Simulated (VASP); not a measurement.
Consider the following.

```yaml
crystal:
  lattice:
    - [4.30824, 0.00000, 0.00000]
    - [-2.15412, 3.73105, 0.00000]
    - [0.00000, 0.00000, 7.04172]
  atoms:
    - { symbol: Ca, position: [0.00000, 0.00000, 0.00000] }
    - { symbol: Cd, position: [0.33333, 0.66667, 0.63843] }
    - { symbol: Cd, position: [0.66667, 0.33333, 0.36157] }
    - { symbol: P, position: [0.66667, 0.33333, 0.76193] }
    - { symbol: P, position: [0.33333, 0.66667, 0.23807] }
```

Computed with PBE GGA, VASP's PBE PAW potentials (set 64) (plane waves; VASP 6.6.1). Run with 400 eV cut-off, 4×4×4 Γ-centred mesh, Gaussian smearing of 0.050 eV, potentials Ca_sv Cd P.

Task: Predict the energy per atom (σ→0).

Result: 
The energy per atom (σ→0) is -3.400 eV/atom.

Only differences to runs with the same potentials and settings are physical.

The structure comes from a computed database's CaCd2P2 entry (P-3m1); how it stands against other phases isn't given here. It was relaxed first. The k-mesh is coarse (spacing up to 0.42 per Å, 2π included), so the numbers may not be converged in it.
